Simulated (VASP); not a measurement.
# ZnPd (P6_3mc) in VASP: single point with PBE

Aim: the single point of ZnPd with PBE.

Program: VASP 6.6.1. These are calculated values, not measurements. Logs are shortened: lines on timing, memory, paths and dates and some standing lists are left out, and cuts for length are marked.

## Step 1: The crystal as given

It takes space group P6_3mc (No. 186, hexagonal). Conventional cell: a = 3.527 Å, b = 3.527 Å, c = 5.645 Å, α = 90.00°, β = 90.00°, γ = 120.00°. Zn (site symmetry 3m) has 4 Pd at 2.13 to 2.15 Å as nearest neighbours. Around Pd (site symmetry 3m) lie 4 Zn at 2.13 to 2.15 Å.

The cell was built by a generator and needn't be a form met in nature.

## Step 2: Single point, PBE

File INCAR:

```
PREC = Accurate ; ENCUT = 520
EDIFF = 1E-7 ; ISMEAR = -1
SIGMA = 0.0414 ; LREAL = F
LASPH = T ; NELM = 100
ALGO = Fast ; ISIF = 2
LWAVE = F ; LCHARG = F
GGA = PE ; NBANDS = 30
```

File KPOINTS:

```
Automatic mesh
0
Gamma
  11 11 6
```

File POSCAR:

```
ZnPd
1.0
    1.7634342800      3.0543574900      0.0000000000
   -1.7634342800      3.0543574900      0.0000000000
    0.0000000000      0.0000000000      5.6451806300
Zn Pd
2 2
Direct
    0.3333300000      0.3333400000      0.0000000000
    0.6666600000      0.6666700000      0.5000000000
    0.3333300000      0.3333400000      0.3778000000
    0.6666600000      0.6666700000      0.8778000000
```

Potentials or basis: VASP PAW PBE potentials, release 64 (Zn, Pd).

Command:

```bash
cat potpaw_PBE.64/Zn/POTCAR potpaw_PBE.64/Pd/POTCAR > POTCAR
mpirun -np 1 vasp_std > vasp.out
```

OUTCAR:

```text
PREC = Accurate
   ENCUT = 520
   EDIFF = 1E-7
   ISMEAR = -1
   LREAL = F
   LASPH = T
   NELM = 100
   ISIF = 2
   GGA = PE

 ion  position               nearest neighbor table
   1  0.333  0.333  0.000-   3 2.13   4 2.15   4 2.15   4 2.15
   2  0.667  0.667  0.500-   4 2.13   3 2.15   3 2.15   3 2.15
   3  0.333  0.333  0.378-   1 2.13   2 2.15   2 2.15   2 2.15
   4  0.667  0.667  0.878-   2 2.13   1 2.15   1 2.15   1 2.15

  LATTYP: Found a hexagonal cell.
 ALAT       =     3.5268683186
 C/A-ratio  =     1.6006213218

  Lattice vectors:

 A1 = (   1.7634342800,  -3.0543574900,   0.0000000000)
 A2 = (   1.7634342800,   3.0543574900,   0.0000000000)
 A3 = (   0.0000000000,   0.0000000000,   5.6451806300)

Analysis of symmetry for initial positions (statically):
=====================================================================
 Subroutine PRICEL returns:
 Original cell was already a primitive cell.

 Routine SETGRP: Setting up the symmetry group for a
 hexagonal supercell.

 Subroutine GETGRP returns: Found  4 space group operations
 (whereof  1 operations were pure point group operations)
 out of a pool of 24 trial point group operations.

The static configuration has the point symmetry C_1 .
 The point group associated with its full space group is C_2v.

Analysis of symmetry for dynamics (positions and initial velocities):
=====================================================================
 Subroutine PRICEL returns:
 Original cell was already a primitive cell.

 Routine SETGRP: Setting up the symmetry group for a
 hexagonal supercell.

 Subroutine GETGRP returns: Found  4 space group operations
 (whereof  1 operations were pure point group operations)
 out of a pool of 24 trial point group operations.

The dynamic configuration has the point symmetry C_1 .
 The point group associated with its full space group is C_2v.

 Subroutine INISYM returns: Found  4 space group operations
 (whereof  1 operations are pure point group operations),
 and found     1 'primitive' translations

----------------------------------------------------------------------------------------

                                     Primitive cell

  volume of cell :      60.8117

  direct lattice vectors                    reciprocal lattice vectors
     1.763434280  3.054357490  0.000000000     0.283537643  0.163700550  0.000000000
    -1.763434280  3.054357490  0.000000000    -0.283537643  0.163700550  0.000000000
     0.000000000  0.000000000  5.645180630     0.000000000  0.000000000  0.177142250

  length of vectors
     3.526868319  3.526868319  5.645180630     0.327401077  0.327401077  0.177142250

  position of ions in fractional coordinates (direct lattice)
     0.333330000  0.333340000  0.000000000
     0.666660000  0.666670000  0.500000000
     0.333330000  0.333340000  0.377800000
     0.666660000  0.666670000  0.877800000

  ion indices of the primitive-cell ions
   primitive index   ion index
                 1           1
                 2           2
                 3           3
                 4           4

----------------------------------------------------------------------------------------

 KPOINTS: Automatic mesh

Automatic generation of k-mesh.
 Grid dimensions read from file:
 generate k-points for:   11   11    6

 Generating k-lattice:

  Cartesian coordinates                     Fractional coordinates (reciprocal lattice)
     0.025776149  0.014881868  0.000000000     0.090909091  0.000000000  0.000000000
    -0.025776149  0.014881868  0.000000000     0.000000000  0.090909091  0.000000000
     0.000000000  0.000000000  0.029523708     0.000000000  0.000000000  0.166666667

  Length of vectors
     0.029763734  0.029763734  0.029523708

  Shift w.r.t. Gamma in fractional coordinates (k-lattice)
     0.000000000  0.000000000  0.000000000

 Subroutine IBZKPT returns following result:
 ===========================================

 Found    144 irreducible k-points:

 Following reciprocal coordinates:
            Coordinates               Weight
  0.000000  0.000000  0.000000      1.000000
  0.090909  0.000000  0.000000      4.000000
  0.090909  0.090909  0.000000      2.000000
  0.181818  0.000000  0.000000      4.000000
  0.181818  0.181818  0.000000      2.000000
  0.272727  0.000000  0.000000      4.000000
[... 16 lines left out ...]
 -0.454545  0.090909  0.000000      4.000000
  0.454545 -0.454545  0.000000      2.000000
 [... further k-points ...]
   k-points           NKPTS =    144   k-points in BZ     NKDIM =    144   number of bands    NBANDS=     30
   number of dos      NEDOS =    301   number of ions     NIONS =      4
   total plane-waves  NPLWV =  32928
   dimension x,y,z NGX =    28 NGY =   28 NGZ =   42
   dimension x,y,z NGXF=    56 NGYF=   56 NGZF=   84
   ions per type =               2   2
   NGX,Y,Z   is equivalent  to a cutoff of  13.20, 13.20, 12.37 a.u.
   NGXF,Y,Z  is equivalent  to a cutoff of  26.40, 26.40, 24.74 a.u.
 SYSTEM =  unknown system
   PREC   = accura    normal or accurate (medium, high low for compatibility)
   ISTART =      0    job   : 0-new  1-cont  2-samecut
   ICHARG =      2    charge: 1-file 2-atom 10-const
   ISPIN  =      1    spin polarized calculation?
   LNONCOLLINEAR =      F non collinear calculations
   LSORBIT =      F    spin-orbit coupling
   LASPH  =      T    aspherical Exc in radial PAW
   ENCUT  =  520.0 eV  38.22 Ry    6.18 a.u.   6.56  6.56 10.50*2*pi/ulx,y,z
   NELM   =    100;   NELMIN=  2; NELMDL= -5     # of ELM steps
   EDIFF  = 0.1E-06   stopping-criterion for ELM
   LREAL  =      F    real-space projection
   EDIFFG = 0.1E-05   stopping-criterion for IOM
   NSW    =      0    number of steps for IOM
   IBRION =     -1    ionic relax: 0-MD 1-quasi-New 2-CG
   NFREE  =      0    steps in history (QN), initial steepest desc. (CG)
   ISIF   =      2    stress and relaxation
   ISYM   =      2    0-nonsym 1-usesym 2-fastsym
   POTIM  = 0.5000    time-step for ionic-motion
   TEBEG  =    0.0;   TEEND  =   0.0 temperature during run
   PSTRESS=    0.0 pullay stress
   NELECT =      44.0000    total number of electrons
   NUPDOWN=      -1.0000    fix difference up-down
   EMIN   =  10.00;   EMAX   =-10.00  energy-range for DOS
   EFERMI =   0.00;   METHOD = LEGACY
   ISMEAR =    -1;   SIGMA  =   0.04  broadening in eV -4-tet -1-fermi 0-gaus
   EFERMI_NEDOS =   21; number of points for ismear=-14 and -15
   IALGO  =     68    algorithm
   IMIX   =      4    mixing-type and parameters
     AMIX     =   0.40;   BMIX     =  1.00
     AMIX_MAG =   1.60;   BMIX_MAG =  1.00
  volume/ion in A,a.u.               =      15.20       102.59
  Fermi-wavevector in a.u.,A,eV,Ry     =   1.469705  2.777339 29.389015  2.160032
  Thomas-Fermi vector in A             =   2.585050
   LORBIT       =      0    0 simple, 1 ext, 2 COOP (PROOUT), +10 PAW based schemes
   GGA     = PE    functional components
   LHFCALC =     F    Hartree Fock is set to
   AEXX    =    0.0000 exact exchange contribution
   IVDW    =     0    specifies the selected vdW correction
   LEPSILON=     F    determine dielectric tensor
   LRPA    =     F    only Hartree local field effects (RPA)
 non-spin polarized calculation
 RMM-DIIS sequential band-by-band and
  energy-cutoff  :      520.00
  volume of cell :       60.81
 maximum number of plane-waves:      1665
   NGX = 13   NGY = 13   NGZ = 21

 number of electron      44.0000021 magnetization

 Free energy of the ion-electron system (eV)
  ---------------------------------------------------
  ext. energy  EPLUGINS =         0.00000000
  ---------------------------------------------------
  free energy    TOTEN  =        -7.49912893 eV

  energy without entropy =       -7.49343166  energy(sigma->0) =       -7.49628030

 E-fermi :   6.3125     XC(G=0): -11.9350

 val. band max:        6.2991282546   @ k =  -0.0909   0.1818   0.0000
 cond. band min:       6.3157283939   @ k =   0.3636   0.1818   0.0000
 fundamental gap:      0.0166001393
 Fermi energy:         6.3124729084

 k-point     1 :       0.0000    0.0000    0.0000
  band No.  band energies     occupation
      1      -2.4454      2.00000
      2      -1.7593      2.00000
      3      -1.7593      2.00000
      4      -1.6751      2.00000
      5      -1.6750      2.00000
      6      -1.6414      2.00000
[... 22 lines left out ...]
     29      18.1540      0.00000
     30      18.3189      0.00000

 k-point     2 :       0.0909    0.0000    0.0000
  band No.  band energies     occupation
      1      -2.3079      2.00000
      2      -1.8678      2.00000
      3      -1.8084      2.00000
      4      -1.7212      2.00000
      5      -1.6001      2.00000
      6      -1.5698      2.00000
[... 22 lines left out ...]
     29      18.3174      0.00000
     30      18.3792      0.00000

 k-point     3 :       0.0909    0.0909    0.0000
  band No.  band energies     occupation
      1      -2.3079      2.00000
      2      -1.8678      2.00000
      3      -1.8084      2.00000
      4      -1.7212      2.00000
      5      -1.6000      2.00000
      6      -1.5699      2.00000
[... 22 lines left out ...]
     29      18.3172      0.00000
     30      18.3775      0.00000

 k-point     4 :       0.1818    0.0000    0.0000
  band No.  band energies     occupation
      1      -2.0115      2.00000
      2      -1.9479      2.00000
      3      -1.8409      2.00000
      4      -1.7531      2.00000
      5      -1.5193      2.00000
      6      -1.5025      2.00000
[... 22 lines left out ...]
     29      17.3711      0.00000
     30      17.7623      0.00000

 k-point     5 :       0.1818    0.1818    0.0000
  band No.  band energies     occupation
      1      -2.0115      2.00000
      2      -1.9479      2.00000
      3      -1.8409      2.00000
      4      -1.7531      2.00000
      5      -1.5193      2.00000
      6      -1.5025      2.00000
[... 22 lines left out ...]
     29      17.3711      0.00000
     30      17.7623      0.00000
[... 526 lines left out ...]
     29      15.7038      0.00000
     30      16.8518      0.00000

 k-point    22 :      -0.0909    0.3636    0.0000
  band No.  band energies     occupation
      1      -2.1013      2.00000
      2      -1.9517      2.00000
      3      -1.8013      2.00000
      4      -1.6428      2.00000
      5      -1.6125      2.00000
      6      -1.4624      2.00000
[... 22 lines left out ...]
     29      15.7038      0.00000
     30      16.8518      0.00000

 k-point    23 :      -0.4545    0.0909    0.0000
  band No.  band energies     occupation
      1      -2.0743      2.00000
      2      -1.9648      2.00000
      3      -1.8395      2.00000
      4      -1.6324      2.00000
      5      -1.5571      2.00000
      6      -1.5429      2.00000
[... 22 lines left out ...]
     29      15.5732      0.00000
     30      16.8221      0.00000

 k-point    24 :       0.4545   -0.4545    0.0000
  band No.  band energies     occupation
      1      -2.0743      2.00000
      2      -1.9648      2.00000
      3      -1.8396      2.00000
      4      -1.6324      2.00000
      5      -1.5571      2.00000
      6      -1.5429      2.00000
[... 22 lines left out ...]
     29      15.5732      0.00000
     30      16.8221      0.00000

 [... further k-points ...]
[... 5 lines left out ...]
  --------------------------------------------------------------------------------------
  -------------------------------------------------------------------------------------
  Total       23.5397615     23.5423123     23.2190230      0.0000000      0.0000000      0.0000000
  in kB      620.1912821    620.2584856    611.7409306      0.0000000      0.0000000      0.0000000
  external PRESSURE =     617.3968995 kB  Pullay stress =       0.0000000 kB

 VOLUME and BASIS-vectors are now :
 -----------------------------------------------------------------------------
  energy-cutoff  :      520.00
  volume of cell :       60.81
      direct lattice vectors                 reciprocal lattice vectors
     1.763434280  3.054357490  0.000000000     0.283537643  0.163700550  0.000000000
    -1.763434280  3.054357490  0.000000000    -0.283537643  0.163700550  0.000000000
     0.000000000  0.000000000  5.645180630     0.000000000  0.000000000  0.177142250

 POSITION                                       TOTAL-FORCE (eV/Angst)
 -----------------------------------------------------------------------------------
     -0.00002      2.03625      0.00000         0.000000     -0.000481     -0.504888
     -0.00002      4.07247      2.82259         0.000000      0.000481     -0.504888
     -0.00002      2.03625      2.13275         0.000000     -0.000492      0.504888
     -0.00002      4.07247      4.95534         0.000000      0.000492      0.504888
 -----------------------------------------------------------------------------------
    total drift:                               -0.000000      0.000000      0.001043

  FREE ENERGIE OF THE ION-ELECTRON SYSTEM (eV)
  ---------------------------------------------------
  free  energy   TOTEN  =        -7.4991289328 eV

  energy  without entropy=       -7.4934316621  energy(sigma->0) =       -7.49628030
```

Wall time 3.6 min (1 thread of Intel Xeon Platinum 8259CL at 2.50GHz (Skylake/Cascade Lake), shared host); peak memory 0.35 GiB.

Results:

* Free energy: -7.4991 eV
* Pressure: 61.7 GPa
* Largest force: 0.505 eV/Å
* Band gap on the k mesh: none (metal or under the smearing width)

Forces on the atoms (eV/Å):
```
Zn   0.000  0.000 -0.505
Zn   0.000  0.000 -0.505
Pd   0.000  0.000  0.505
Pd   0.000  0.000  0.505
```

Stress tensor (GPa, compression positive):
```
62.02  0.00  0.00
 0.00 62.03  0.00
 0.00  0.00 61.17
```

Caveat: the pressure on the cell as given is tens of GPa.
